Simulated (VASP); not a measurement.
Consider the following.

```
CsBr
1.0
    4.29000     0.00000     0.00000
    0.00000     4.29000     0.00000
    0.00000     0.00000     4.29000
Cs Br
1 1
Direct
  0.02797   0.01166   0.00000
  0.50000   0.50000   0.50000
```

Level of theory: PBE GGA, VASP's PBE PAW potentials (set 64) (plane waves; VASP). Run with 400 eV cut-off, 5×5×5 Γ-centred mesh, Gaussian smearing of 0.050 eV, potentials Cs_sv Br.

**Question.** The ions are relaxed. What does this cell relax into?

**Answer.** 
```
CsBr
1.0
    4.29000     0.00000     0.00000
    0.00000     4.29000     0.00000
    0.00000     0.00000     4.29000
Cs Br
1 1
Direct
  0.01418   0.00574   0.00000
  0.51379   0.50592   0.50000
```
Space group Pm-3m (221), at a tolerance of 0.03 Å.

**Question.** How much energy does the relaxation gain?

**Answer.** The energy (σ→0) changes by -3.8 meV/atom, in 5 ionic steps.

The compound is CsBr in the CsCl type structure. In the starting cell atoms are displaced from their ideal sites. This run relaxes the ions in a fixed cell. Symmetry was kept, so distortions that lower it aren't found.
